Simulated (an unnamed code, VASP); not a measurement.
# MoSeS (2H MoSSe monolayer) in two plane-wave programs

One calculation is typed for both programs; each brings its own data sets. How far apart do they land? Of the first pair: The structure shown is the end of the unnamed-code relaxation below.

Program: the unnamed code. Level of theory: plane waves, with VASP 6.6.1 beside it; PBE. Results are calculated unless marked as measured.

**1. Starting point**

The cell holds 3 atoms: 1 Mo, 1 S and 1 Se. Its edges and angles: a = 3.251 Å, b = 3.251 Å, c = 16.450 Å, α = 90.0°, β = 90.0°, γ = 120.0°. As first built, before any earlier steps moved the atoms or strained the cell (in the runner's words): own sheet built from covalent radii; start for a relaxation. Vacuum lies along c.

**2. The unnamed code: relaxation, PBE**

The unnamed code runs on its default PAW (the set named soft_2) files.

This run makes the geometry at which the two programs are then compared.

File input.yaml:

```yaml
crystal:
  lattice:
    - [3.2509751724, 0.0, 0.0]
    - [-1.6254875862, 2.8154270863, 0.0]
    - [0.0, 0.0, 16.45]
  atoms:
    - { symbol: Mo, position: [0.0, 0.0, 0.5035771193] }
    - { symbol: S, position: [0.3333333333, 0.6666666667, 0.5964516079] }
    - { symbol: Se, position: [0.3333333333, 0.6666666667, 0.3999712828] }
kpoints:
  mp_grid: { grid: [8, 8, 1] }
scf:
  occupations: { method: fermi_dirac, width: 0.05 }
  max_iter: 100
hamiltonian:
  xc: pbe
relax:
  adjacent_minimum: "off"
  f_tol: 0.01
  max_steps: 60
  cell: { fix: [c, alpha, beta] }
```

Run with:

```console
$ dft run input.yaml --threads 4 --pin off --max-ram 10240MiB --backend cpu --events-out ev --progress --plain --runs-dir out
```

Numbers of over 12 decimals in the logs are rounded to 6 here.

The program printed:

```text
Engine: dft, x86_64-unknown-linux-gnu
Pseudopotentials: kind: paw
Pseudopotential: Mo, paw, valence charge 14, recommended cutoff 420 eV (normal), Mo.paw
Pseudopotential: S, paw, valence charge 6, recommended cutoff 420 eV (normal), S.paw
Pseudopotential: Se, paw, valence charge 16, recommended cutoff 420 eV (normal), Se.paw
Functional definition: PBE
  parameter kappa = 0.804
  parameter beta = 0.066725
  exchange = pbe_x(kappa = kappa, mu = beta*pi^2/3)
  correlation = pbe_c(beta = beta)
Crystal: 3 atoms, lattice volume = 150.565 Å³
Basis set: ecut = 420 eV, 2995 PW (Γ), exchange–correlation on 48×48×240 points (8 copies of the dense FFT grid, shifted against one another)
Bands: 22, of which v1, the nominal top of the filled ones, is band 18 counted from 1 (17 counted from 0)
Symmetry: 6 space group operations
Space group: P3m1 (ITA 156), of the structure as read, at distance tolerance 5.3e-5 Å
k-points: 10 of 64 (time reversal used)
Non-local potential: Mo, projectors of the file, l = 0: 3, l = 1: 2, l = 2: 2, l = 3: 1
Non-local potential: S, projectors of the file, l = 0: 2, l = 1: 2, l = 2: 2
Non-local potential: Se, projectors of the file, l = 0: 2, l = 1: 2, l = 2: 3, l = 3: 1
PAW form: soft (Blöchl's): semilocal exchange-correlation on the pseudo side does not see the compensation charge
PAW one-centre angular grid: Mo, 590 points (default); XC on 64 Gauss nodes
PAW one-centre angular grid: S, 110 points (default); XC on 64 Gauss nodes
PAW one-centre angular grid: Se, 590 points (default); XC on 64 Gauss nodes
Initial density: superposition of atomic densities (neutral atoms: chi_scale 0, normalization atom), corrected by the library's trained network
Initial wavefunctions: pseudopotential atomic-orbital guess
Functional: x = pbe(κ = 0.804, μ = 0.219515), c = pbe(β = 0.066725)
SCF iter   1: F=—  HF=-11329.488623 eV  |F-HF|=—  |Δ(HF+E_count)|=         —  Δρ=3.25e-3  dr2=1.24e-2  ethr=1.77e-3  ⟨swp⟩=9.0  Hψ=1213  notcnv=0
preconditioner: auto → none  [insulator: Δε(μ)=1.710 eV  Ē_g=7.812 eV  σ=0.050 eV  W_gap=1.00  n_scr=10 (ndim 8)  ℏωp=12.8 eV  f_vac=0.600  D(μ)=0.00/eV (n_scr^D=0)  ε∞_Penn≈3.7]
SCF iter   2: F=—  HF=-11329.503660 eV  |F-HF|=—  |Δ(HF+E_count)|=   1.50e-2  Δρ=3.10e-3  dr2=9.78e-2  ethr=3.44e-5  ⟨swp⟩=3.3  Hψ=539  notcnv=0
SCF iter   3: F=—  HF=-11329.494310 eV  |F-HF|=—  |Δ(HF+E_count)|=   9.35e-3  Δρ=1.55e-3  dr2=6.50e-3  ethr=3.44e-5  ⟨swp⟩=2.6  Hψ=338  notcnv=0
SCF iter   4: F=—  HF=-11329.495459 eV  |F-HF|=—  |Δ(HF+E_count)|=   1.15e-3  Δρ=6.40e-4  dr2=1.11e-3  ethr=1.81e-5  ⟨swp⟩=2.0  Hψ=254  notcnv=0
SCF iter   5: F=—  HF=-11329.495518 eV  |F-HF|=—  |Δ(HF+E_count)|=   5.86e-5  Δρ=3.01e-4  dr2=3.79e-4  ethr=3.09e-6  ⟨swp⟩=2.0  Hψ=284  notcnv=0
SCF iter   6: F=—  HF=-11329.495510 eV  |F-HF|=—  |Δ(HF+E_count)|=   7.77e-6  Δρ=1.09e-4  dr2=3.85e-5  ethr=1.05e-6  ⟨swp⟩=1.6  Hψ=230  notcnv=0
SCF iter   7: F=—  HF=-11329.495409 eV  |F-HF|=—  |Δ(HF+E_count)|=   1.00e-4  Δρ=1.75e-5  dr2=2.98e-7  ethr=1.07e-7  ⟨swp⟩=2.0  Hψ=288  notcnv=0
SCF iter   8: F=-11329.495410 eV  HF=-11329.495410 eV  |F-HF|=2.25e-8  |Δ(HF+E_count)|=   1.85e-7  Δρ=4.80e-6  dr2=4.90e-8  ethr=2.78e-10  ⟨swp⟩=6.0  Hψ=903  notcnv=0
SCF 1 converged in 8 iterations: F = -11329.495410 eV  dr2 = 4.90e-8
  greatest PAW one-centre occupation: 1.000 electrons in one spin orbital (limit 2), on the Se atom at site 2 (counted from 0), in its partial waves of l = 2
relax step   1: F+E_penalty+E_count = -11329.49540952 eV  Δ(F+E_penalty+E_count) = +0.000e0 eV  max|allowed force component| = 4.186e-3 eV/Å  Δτ_max = 0.0000 Å  P = +0.007 GPa  Ω = 150.565 Å³  fix = [c, alpha, beta]  reactions: c +0.003 GPa  (8 SCF iters, dr2 threshold 1.00e-7 eV, accepted)
Initial density: handed on by an earlier stage of this run
Initial wavefunctions: pseudopotential atomic-orbital guess (no wavefunctions were taken with the density)
iter 1 solved again at ethr=3.70e-8 eV; its pass at ethr=3.10e-3 eV (dr2=1.33e-5 eV) is discarded
SCF iter   1: F=—  HF=-11329.495507 eV  |F-HF|=—  |Δ(HF+E_count)|=         —  Δρ=4.69e-6  dr2=4.84e-8  ethr=3.70e-8  ⟨swp⟩=4.9  Hψ=2054  notcnv=0
preconditioner: auto → none  [insulator: Δε(μ)=1.713 eV  Ē_g=7.812 eV  σ=0.050 eV  W_gap=1.00  n_scr=10 (ndim 8)  ℏωp=12.8 eV  f_vac=0.601  D(μ)=0.00/eV (n_scr^D=0)  ε∞_Penn≈3.7]
SCF iter   2: F=—  HF=-11329.495410 eV  |F-HF|=—  |Δ(HF+E_count)|=   9.77e-5  Δρ=5.78e-6  dr2=1.63e-7  ethr=1.34e-10  ⟨swp⟩=3.1  Hψ=418  notcnv=0
SCF iter   3: F=—  HF=-11329.495410 eV  |F-HF|=—  |Δ(HF+E_count)|=   1.21e-8  Δρ=2.83e-6  dr2=2.40e-8  ethr=1.34e-10  ⟨swp⟩=2.0  Hψ=290  notcnv=0
SCF iter   4: F=—  HF=-11329.495410 eV  |F-HF|=—  |Δ(HF+E_count)|=   8.12e-9  Δρ=1.06e-6  dr2=2.15e-9  ethr=6.65e-11  ⟨swp⟩=1.9  Hψ=229  notcnv=0
SCF iter   5: F=—  HF=-11329.495410 eV  |F-HF|=—  |Δ(HF+E_count)|=   6.18e-9  Δρ=1.00e-6  dr2=1.33e-8  ethr=5.97e-12  ⟨swp⟩=2.2  Hψ=301  notcnv=0
SCF iter   6: F=—  HF=-11329.495410 eV  |F-HF|=—  |Δ(HF+E_count)|=   1.03e-9  Δρ=1.62e-7  dr2=1.03e-10  ethr=5.97e-12  ⟨swp⟩=2.0  Hψ=278  notcnv=0
SCF iter   7: F=-11329.495410 eV  HF=-11329.495410 eV  |F-HF|=0.00e0  |Δ(HF+E_count)|=  3.64e-12  Δρ=3.44e-8  dr2=3.56e-12  ethr=1.00e-12  ⟨swp⟩=6.7  Hψ=1221  notcnv=0
SCF 2 converged in 7 iterations: F = -11329.495410 eV  dr2 = 3.56e-12
relax step   2: F+E_penalty+E_count = -11329.49540955 eV  Δ(F+E_penalty+E_count) = -2.996e-8 eV  max|allowed force component| = 4.158e-3 eV/Å  Δτ_max = 0.0000 Å  P = +0.007 GPa  Ω = 150.565 Å³  fix = [c, alpha, beta]  reactions: c +0.003 GPa  stress off target by 9.48e-3 GPa on what of the cell is left free  SCF on the basis re-selected at this cell (its energy is not comparable with the rows above)  (7 SCF iters)
basis re-selected at this cell: Δ(F+E_penalty+E_count) = -2.996e-8 eV, ΔP = -0.000 GPa vs the last step (what re-selecting the basis moved, of the pressure what is left beyond the Pulay correction that the steps carried, after the strain that the cell walked since its last selection, with what the two solves' SCF thresholds leave and, on support functions, any second-order correction that the steps lacked; it is no m [...]
SCF converged after 7 iterations
Free energy (F): -11329.495410 eV
Harris-Foulkes:  -11329.495410 eV  (|F-HF|=0.00e0)
Internal energy: -11329.495410 eV  (E = F + TS)
E sigma→0 (E₀):  -11329.495410 eV
Fermi energy:    1.555766 eV
--- Per-component energies (eV) ---
  E_band       = -867.289919
  E_kinetic    = 666.484880
  E_local      = -22013.318858  (includes V_loc(G=0)·N_el)
  E_nonlocal   = -424.519342
  E_hartree    = 10624.472375
  E_xc         = -385.131849
  E_vxc        = -415.072947  (∫ρ·V_xc dr)
  E_paw        = -5712.755006  (= ΣΔE_a)
  E_vpaw       = 70.192004  (= ΣTr[D̂ρ^β])
  E_aug_tail   = -0.000555  (compensation charges beyond the density's cutoff)
  E_ewald      = 5915.272945
  E_smearing   = -0.000000  (= −TS)
  E_closure    = 0.000000  (closes the sum)
  Σ components = -11329.495410   (vs F -11329.495410, Δ=0.00e0)
--- Forces (eV/Å), atoms counted from 1 ---
  atom   1  Mo    -0.00000000     0.00000000    -0.00415814
  atom   2  S      0.00000000     0.00000000     0.00360093
  atom   3  Se     0.00000000     0.00000000     0.00055722
  max |Σ_I F_I| component: 9.25e-9 eV/Å
--- Stress (GPa, compression-positive) ---
        0.009480       0.000000      -0.000000
        0.000000       0.009480       0.000000
       -0.000000       0.000000       0.002738
  P = ⅓ Tr σ = 0.0072 GPa (0.072 kbar)
--- Relaxed structure (1 steps of the walk, 1 accepted, 1 SCFs on fresh bases) ---
  F+E_penalty+E_count = -11329.49540955 eV   max|allowed force component| = 4.158e-3 eV/Å   (the final SCF, on the basis selected at the relaxed cell)
  cell:  # Å, volume = 150.5649 Å³
    - [3.250975, 0.0, 0.0]
    - [-1.625488, 2.815427, 0.0]
    - [0.0, 0.0, 16.45]
  atoms:
    - { symbol: Mo, position: [0.0, -3.7007434155248937e-17, 0.5035771193] }
    - { symbol: S, position: [0.333333, 0.666667, 0.5964516079] }
    - { symbol: Se, position: [0.333333, 0.666667, 0.3999712828] }
```

Elapsed: 1.8 s, on 4 threads of Intel Xeon Platinum 8488C (Sapphire Rapids), shared host; peak memory 0.47 GiB.

**3. VASP: single point, PBE, cell relaxed in part, pair 1**

The same cell, functional, mesh and smearing now go to VASP, with its own data sets.

Lines of VASP's logs that name or quote its potential files are left out.

File INCAR:

```
SYSTEM = MoSeS
PREC = Accurate
ENCUT = 500
EDIFF = 1E-06
NELM = 120
ISMEAR = -1
SIGMA = 0.05
LREAL = .FALSE.
ALGO = Normal
GGA = PE
NBANDS = 19
LASPH = .TRUE.
LORBIT = 11
LWAVE = .FALSE.
LCHARG = .FALSE.
ISIF = 2
GGA_COMPAT = .FALSE.
EFERMI = MIDGAP
```

File POSCAR:

```
MoSeS
1.0
    3.2509751724      0.0000000000      0.0000000000
   -1.6254875862      2.8154270863      0.0000000000
    0.0000000000      0.0000000000     16.4500000000
Mo S Se
1 1 1
Direct
    0.0000000000      0.0000000000      0.5035771193
    0.3333333333      0.6666666667      0.5964516079
    0.3333333333      0.6666666667      0.3999712828
```

File KPOINTS:

```
Automatic mesh
0
Gamma
8 8 1
0 0 0
```

The projector-augmented-wave data sets are Mo_sv, S and Se (PBE family, release 64).

Run with:

```console
$ mpirun -np 1 vasp_std
```

The program printed:

```text
[banner, memory and clock lines left out]
running    1 mpi-ranks, on    1 nodes
 distrk:  each k-point on    1 cores,    1 groups
 distr:  one band on    1 cores,    1 groups

 POSCAR found type information on POSCAR MoS Se
 POSCAR found :  3 types and       3 ions
 LDA part: xc-table for (Slater+PW92), standard interpolation
 POSCAR, INCAR and KPOINTS ok, starting setup
 FFT: planning ... GRIDC
 FFT: planning ... GRID_SOFT
 FFT: planning ... GRID
 WAVECAR not read
 entering main loop
       N       E                     dE             d eps       ncg     rms          rms(c)
DAV:   1     0.160192692932E+03    0.16019E+03   -0.13309E+04   492   0.107E+03
DAV:   2    -0.124842008092E+02   -0.17268E+03   -0.16801E+03   509   0.251E+02
DAV:   3    -0.220512157635E+02   -0.95670E+01   -0.94988E+01   498   0.547E+01
DAV:   4    -0.221941899555E+02   -0.14297E+00   -0.14284E+00   477   0.687E+00
DAV:   5    -0.221969524062E+02   -0.27625E-02   -0.27622E-02   488   0.916E-01    0.201E+01
DAV:   6    -0.213092841602E+02    0.88767E+00   -0.10429E+01   395   0.195E+01    0.720E+00
DAV:   7    -0.211074828747E+02    0.20180E+00   -0.57432E+00   401   0.133E+01    0.530E+00
DAV:   8    -0.208985188358E+02    0.20896E+00   -0.11054E+00   410   0.620E+00    0.137E+00
DAV:   9    -0.208977871602E+02    0.73168E-03   -0.46113E-02   471   0.131E+00    0.743E-01
DAV:  10    -0.208943804060E+02    0.34068E-02   -0.18163E-02   449   0.868E-01    0.136E-01
DAV:  11    -0.208939104153E+02    0.46999E-03   -0.84382E-04   462   0.196E-01    0.563E-02
DAV:  12    -0.208937091821E+02    0.20123E-03   -0.21420E-04   478   0.826E-02    0.368E-02
DAV:  13    -0.208935507257E+02    0.15846E-03   -0.18585E-04   502   0.534E-02    0.389E-02
DAV:  14    -0.208935997716E+02   -0.49046E-04   -0.44938E-05   482   0.317E-02    0.124E-02
DAV:  15    -0.208936456678E+02   -0.45896E-04   -0.14862E-05   450   0.164E-02    0.117E-02
DAV:  16    -0.208936948534E+02   -0.49186E-04   -0.67766E-06   494   0.114E-02    0.103E-02
DAV:  17    -0.208937510112E+02   -0.56158E-04   -0.76896E-06   446   0.121E-02    0.592E-03
DAV:  18    -0.208937966350E+02   -0.45624E-04   -0.23116E-06   384   0.511E-03    0.376E-03
DAV:  19    -0.208938172105E+02   -0.20576E-04   -0.12460E-06   365   0.310E-03    0.189E-03
DAV:  20    -0.208938204468E+02   -0.32362E-05   -0.16256E-07   326   0.183E-03    0.884E-04
DAV:  21    -0.208938219262E+02   -0.14794E-05   -0.68597E-08   296   0.716E-04    0.333E-04
DAV:  22    -0.208938224151E+02   -0.48884E-06   -0.23716E-08   286   0.373E-04
   1 F= -.20893822E+02 E0= -.20893822E+02  d E =-.869249E-08
```

Parts of OUTCAR (step 3):

```text
ion  position               nearest neighbor table
   1  0.000  0.000  0.504-   2 2.42   2 2.42   2 2.42   3 2.54   3 2.54   3 2.54
   2  0.333  0.667  0.596-   1 2.42   1 2.42   1 2.42
   3  0.333  0.667  0.400-   1 2.54   1 2.54   1 2.54

  LATTYP: Found a hexagonal cell.
 ALAT       =     3.2509751724
 C/A-ratio  =     5.0600201871

 Subroutine GETGRP returns: Found  6 space group operations
 (whereof  6 operations were pure point group operations)

The static configuration has the point symmetry C_3v.

 Found     10 irreducible k-points:

   k-points           NKPTS =     10   k-points in BZ     NKDIM =     10   number of bands    NBANDS=     19

   dimension x,y,z NGX =    24 NGY =   24 NGZ =  120
   dimension x,y,z NGXF=    48 NGYF=   48 NGZF=  240

   ENCUT  =  500.0 eV  36.75 Ry    6.06 a.u.   5.93  5.93 29.99*2*pi/ulx,y,z

   NELECT =      26.0000    total number of electrons

 k-points in reciprocal lattice and weights: Automatic mesh
   0.00000000  0.00000000  0.00000000       0.016
   0.12500000  0.00000000  0.00000000       0.094
   0.25000000  0.00000000  0.00000000       0.094
   0.37500000  0.00000000  0.00000000       0.094
   0.50000000  0.00000000  0.00000000       0.047
   0.12500000  0.12500000  0.00000000       0.094
   0.25000000  0.12500000  0.00000000       0.188
   0.37500000  0.12500000  0.00000000       0.188
   0.25000000  0.25000000  0.00000000       0.094
   0.37500000  0.25000000  0.00000000       0.094

 average (electrostatic) potential at core
       1 -82.6589       2 -92.3087       3 -59.1654

 E-fermi :  -0.2478

 k-point     1 :       0.0000    0.0000    0.0000
  band No.  band energies     occupation
    ...
      9      -3.5257      2.00000
     10      -2.9527      2.00000
     11      -2.2660      2.00000
     12      -2.2660      2.00000
     13      -1.0789      2.00000
     14       1.7275      0.00000
     15       1.7275      0.00000
     16       2.0624      0.00000
     17       2.0624      0.00000
     18       3.7855      0.00000
    ...

 k-point     2 :       0.1250    0.0000    0.0000
  band No.  band energies     occupation
    ...
      9      -3.4237      2.00000
     10      -3.3727      2.00000
     11      -2.5250      2.00000
     12      -2.1412      2.00000
     13      -1.1888      2.00000
     14       1.3117      0.00000
     15       1.5098      0.00000
     16       1.7320      0.00000
     17       2.1086      0.00000
     18       4.1659      0.00000
    ...

 k-point     3 :       0.2500    0.0000    0.0000
  band No.  band energies     occupation
    ...
      9      -4.4055      2.00000
     10      -3.4525      2.00000
     11      -2.5116      2.00000
     12      -2.4656      2.00000
     13      -1.7183      2.00000
     14       0.8663      0.00000
     15       1.2565      0.00000
     16       1.7446      0.00000
     17       2.6534      0.00000
     18       4.9733      0.00000
    ...

  Total        0.0322157      0.0322157      0.0332618      0.0000000      0.0000000      0.0000000
  in kB        0.3428105      0.3428105      0.3539423      0.0000000      0.0000000      0.0000000
  external PRESSURE =       0.3465211 kB  Pullay stress =       0.0000000 kB

  energy-cutoff  :      500.00
  volume of cell :      150.56
      direct lattice vectors                 reciprocal lattice vectors
     3.250975172  0.000000000  0.000000000     0.307600011  0.177592949  0.000000000
    -1.625487586  2.815427086  0.000000000     0.000000000  0.355185899  0.000000000
     0.000000000  0.000000000 16.450000000     0.000000000  0.000000000  0.060790274

 POSITION                                       TOTAL-FORCE (eV/Angst)
 -----------------------------------------------------------------------------------
      0.00000      0.00000      8.28384        -0.000000     -0.000000      0.037480
     -0.00000      1.87695      9.81163         0.000000     -0.000000     -0.004564
     -0.00000      1.87695      6.57953        -0.000000      0.000000     -0.032916
 -----------------------------------------------------------------------------------
    total drift:                                0.000000     -0.000000     -0.000195

  FREE ENERGIE OF THE ION-ELECTRON SYSTEM (eV)
  ---------------------------------------------------
  free  energy   TOTEN  =       -20.8938224151 eV

  energy  without entropy=      -20.8938224064  energy(sigma->0) =      -20.89382241

 total charge
# of ion       s       p       d       tot
------------------------------------------
    1        2.278   6.196   3.923  12.397
    2        1.360   2.334   0.000   3.694
    3        1.480   2.328   0.062   3.870
--------------------------------------------------
tot          5.118  10.858   3.985  19.961

[... 3 further parts left out ...]
```

This run has no spin polarisation, so a moment on Mo, if there is one, isn't seen.

**4. Side by side**

Known differences besides the potentials themselves: the data sets hold 36 valence electrons in the unnamed code (on its default PAW (the set named soft_2) files) and 26 in VASP; the cutoff is 420 eV in the unnamed code and 500 eV in VASP; the unnamed code's pressure holds a Pulay correction, VASP's none. Total energies have different zeros and are not compared.

The two programs side by side:

| quantity | unnamed code | VASP | difference |
| --- | --- | --- | --- |
| pressure (GPa) | 0.01 | 0.03 | -0.03 |
| gap on the k mesh (eV) | 1.713 | 1.721 | -0.008 |

The largest component of a force difference here is 42 meV/Å. A gap on the mesh is an upper bound, since the band edges may lie between its points. Where the cell holds vacuum, a pressure given here is an average over it and none of the material.

**5. Further runs**

Further runs change the set-up of one program: the unnamed code's method, potentials or start, or VASP's data sets, cutoff or form of LDA. The table gives the unnamed code less VASP for each quantity, since a change that brings one quantity closer may part another.

| run | r.m.s. force difference (meV/Å) | pressure (GPa) | gap on the k mesh (eV) |
| --- | --- | --- | --- |
| as above | 18 | -0.027 | -0.0076 |
| VASP with the data sets Mo, S and Se_sv_GW and a cutoff of 620 eV | 17 | 0.33 | -0.0032 |

**6. The unnamed code: relaxation, PBE**

The two programs are compared at the cell with which this relaxation starts, whose forces are those of its first step.

The structure compared here is the start of the unnamed-code relaxation; VASP solves that cell, so the two are compared at the walk's first step.

File input.yaml:

```yaml
crystal:
  lattice:
    - [3.39521, 0.0, 0.0]
    - [-1.697605, 2.940338, 0.0]
    - [0.0, 0.0, 16.45]
  atoms:
    - { symbol: Mo, position: [0.0, 0.0, 0.50451301] }
    - { symbol: S, position: [0.33333333, 0.66666667, 0.60253392] }
    - { symbol: Se, position: [0.33333333, 0.66666667, 0.39295308] }
kpoints:
  mp_grid: { grid: [6, 6, 1] }
scf:
  occupations: { method: fermi_dirac, width: 0.05 }
  max_iter: 100
hamiltonian:
  xc: pbe
relax:
  adjacent_minimum: "off"
  f_tol: 0.05
  max_steps: 40
  cell: { fix: [c, alpha, beta] }
```

Run with:

```console
$ dft run input.yaml --threads 4 --pin off --max-ram 10240MiB --backend cpu --events-out ev --progress --plain --runs-dir out
```

The program printed:

```text
[...]
Crystal: 3 atoms, lattice volume = 164.221 Å³
Basis set: ecut = 420 eV, 3199 PW (Γ), exchange–correlation on 48×48×240 points (8 copies of the dense FFT grid, shifted against one another)
Bands: 22, of which v1, the nominal top of the filled ones, is band 18 counted from 1 (17 counted from 0)
Symmetry: 6 space group operations
[...]
k-points: 7 of 36 (time reversal used)
[...]
P = ⅓ Tr σ = 0.0100 GPa (0.100 kbar)
--- Relaxed structure (5 steps of the walk, 5 accepted, 1 SCFs on fresh bases) ---
[...]
cell:  # Å, volume = 150.5649 Å³
    - [3.250975, 0, 0]
    - [-1.625488, 2.815427, 0]
    - [0, 0, 16.45]
  atoms:
    - { symbol: Mo, position: [-3.7510858845099935e-17, -2.467162295326584e-17, 0.503577] }
    - { symbol: S, position: [0.333333, 0.666667, 0.596452] }
    - { symbol: Se, position: [0.333333, 0.666667, 0.399971] }
[key lines of the parts left out:]
SCF converged after 8 iterations
Free energy (F): -11329.494555 eV
Fermi energy:    1.516312 eV
```

Elapsed: 4.2 s, on 4 threads of Intel Xeon Platinum 8488C (Sapphire Rapids), shared host; peak memory 0.48 GiB.

[end of part 1 of 2]

[Lines on the potential files, build, host, timing and source positions are cut from VASP's logs without a mark.]

[Logs are printed without paths, hosts, clocks, repeated set-up lines and the standing remarks that a program may print on its own settings, such as how far it seeks lower states.]

[Hosts, paths, dates, database ids (printed as entryN), source tags and the programs' standing remarks are cut or masked in the printed files.]

[VASP runs that did not converge can be left out without a line of their own.]
